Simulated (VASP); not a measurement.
Level of theory: PBE GGA, VASP's PBE PAW potentials (set 64) (plane waves; VASP).

VASP ran on this input.

File KPOINTS:
```
Automatic mesh
0
G
  11 11 11
0 0 0
```

INCAR:
```
ALGO = Normal
EDIFF = 1E-6
EDIFFG = -0.02
ENCUT = 620
GGA = PE
IBRION = 2
ISIF = 3
ISMEAR = 0
LASPH = .TRUE.
LCHARG = .FALSE.
LREAL = .FALSE.
LWAVE = .FALSE.
NELM = 100
NSW = 40
PREC = Accurate
PSTRESS = 450
SIGMA = 0.05
SYSTEM = NaF
```

File POSCAR:
```
NaF
1.0
  0.0000000000   2.1127419404   2.1127419404
  2.1127419404   0.0000000000   2.1127419404
  2.1127419404   2.1127419404   0.0000000000
Na F
1 1
Cart
  0.0000000000   0.0000000000   0.0000000000
  2.1127419404   2.1127419404   2.1127419404
```

POTCAR, in this order: Na_pv F (PBE.64 set). Program: vasp_std.

The resulting files:

**OSZICAR**
```
       N       E                     dE             d eps       ncg     rms          rms(c)
DAV:   1     0.123711851064E+03    0.12371E+03   -0.92520E+03  1247   0.189E+03
DAV:   2    -0.302947910661E+01   -0.12674E+03   -0.11798E+03  1291   0.421E+02
DAV:   3    -0.893906172705E+01   -0.59096E+01   -0.58955E+01  1400   0.912E+01
DAV:   4    -0.899348548599E+01   -0.54424E-01   -0.54417E-01  1358   0.917E+00
DAV:   5    -0.899398847791E+01   -0.50299E-03   -0.50299E-03  1427   0.893E-01    0.565E+00
DAV:   6    -0.807574273810E+01    0.91825E+00   -0.33987E+00  1596   0.225E+01    0.167E+00
DAV:   7    -0.806580024922E+01    0.99425E-02   -0.37848E-02  1268   0.294E+00    0.104E+00
DAV:   8    -0.806552733818E+01    0.27291E-03   -0.19900E-02  1265   0.311E+00    0.980E-02
DAV:   9    -0.806595031114E+01   -0.42297E-03   -0.24302E-03  1774   0.724E-01    0.480E-02
DAV:  10    -0.806597829541E+01   -0.27984E-04   -0.27548E-04  1265   0.261E-01    0.770E-03
DAV:  11    -0.806597784525E+01    0.45016E-06   -0.11077E-05  1346   0.470E-02    0.426E-03
DAV:  12    -0.806597789168E+01   -0.46434E-07   -0.27826E-06  1316   0.183E-02
   1 F= -.27684740E+01 E0= -.27684740E+01  d E =-.276847E+01
       N       E                     dE             d eps       ncg     rms          rms(c)
DAV:   1    -0.939473790693E+01   -0.13288E+01   -0.38069E+01  1439   0.105E+02    0.110E+01
DAV:   2    -0.766030676985E+01    0.17344E+01   -0.49930E+00  1298   0.261E+01    0.344E+00
DAV:   3    -0.750550817847E+01    0.15480E+00   -0.22726E-01  1400   0.125E+01    0.159E+00
DAV:   4    -0.745439756164E+01    0.51111E-01   -0.32644E-02  1439   0.711E+00    0.203E-01
DAV:   5    -0.745225769445E+01    0.21399E-02   -0.41019E-03  1394   0.132E+00    0.417E-02
DAV:   6    -0.745206075943E+01    0.19694E-03   -0.37930E-04  1484   0.470E-01    0.239E-02
DAV:   7    -0.745205812385E+01    0.26356E-05   -0.32364E-05  1301   0.871E-02    0.796E-03
DAV:   8    -0.745205709824E+01    0.10256E-05   -0.42774E-06  1290   0.577E-02    0.262E-03
DAV:   9    -0.745205698481E+01    0.11343E-06   -0.35943E-07   646   0.854E-03
   2 F= -.28035665E+01 E0= -.28035665E+01  d E =-.350925E-01
       N       E                     dE             d eps       ncg     rms          rms(c)
DAV:   1    -0.805282172389E+01   -0.60076E+00   -0.65667E+00  1436   0.486E+01    0.436E+00
DAV:   2    -0.777560855504E+01    0.27721E+00   -0.83045E-01  1376   0.105E+01    0.132E+00
DAV:   3    -0.775036953692E+01    0.25239E-01   -0.29020E-02  1403   0.486E+00    0.595E-01
DAV:   4    -0.774210631850E+01    0.82632E-02   -0.51350E-03  1427   0.296E+00    0.623E-02
DAV:   5    -0.774180708863E+01    0.29923E-03   -0.65834E-04  1388   0.539E-01    0.172E-02
DAV:   6    -0.774176415469E+01    0.42934E-04   -0.68925E-05  1466   0.178E-01    0.953E-03
DAV:   7    -0.774176183195E+01    0.23227E-05   -0.47424E-06  1310   0.312E-02    0.321E-03
DAV:   8    -0.774176108083E+01    0.75112E-06   -0.45420E-07   640   0.175E-02
   3 F= -.28383283E+01 E0= -.28383283E+01  d E =-.698543E-01
```

**OUTCAR**
```
------------------------ aborting loop because EDIFF is reached ----------------------------------------
  FORCE on cell =-STRESS in cart. coord.  units (eV):
  Direction    XX          YY          ZZ          XY          YZ          ZX
  --------------------------------------------------------------------------------------
  Total        4.8934980      4.8934980      4.8934980     -0.0000000     -0.0000000      0.0000000
  in kB      449.0882627    449.0882627    449.0882627     -0.0000000     -0.0000000      0.0000000
  external PRESSURE =      -0.9117373 kB  Pullay stress =     450.0000000 kB
  volume of cell :       17.46
      direct lattice vectors                 reciprocal lattice vectors
     0.000000000  2.058998832  2.058998832    -0.242836466  0.242836466  0.242836466
     2.058998832  0.000000000  2.058998832     0.242836466 -0.242836466  0.242836466
     2.058998832  2.058998832 -0.000000000     0.242836466  0.242836466 -0.242836466
  FREE ENERGIE OF THE ION-ELECTRON SYSTEM (eV)
  ---------------------------------------------------
  free  energy   TOTEN  =        -7.7417610808 eV

  energy  without entropy=       -7.7417610808  energy(sigma->0) =       -7.74176108
  enthalpy is  TOTEN    =        -2.8383282802 eV   P V=        4.9034328007

 reached required accuracy - stopping structural energy minimisation
```
(Selected blocks of OUTCAR.)

### CONTCAR
```
NaF
   1.00000000000000
     0.0000000000000000    2.0589988320806691    2.0589988320806691
     2.0589988320806691    0.0000000000000000    2.0589988320806691
     2.0589988320806691    2.0589988320806691   -0.0000000000000000
  Na              F
     1     1
Direct
     0.0000000000000000    0.0000000000000000    0.0000000000000000
     0.5000000000000000    0.5000000000000000    0.5000000000000000
```

Energy and stress use the plane-wave basis of the starting cell.

The compound is NaF in the rock salt structure. This run relaxes it under an external pressure of 45 GPa. Symmetry was kept, so distortions that lower it aren't found. At such pressures NaF takes the CsCl structure, which this run doesn't try, so the relaxed rock salt cell isn't the stable phase.
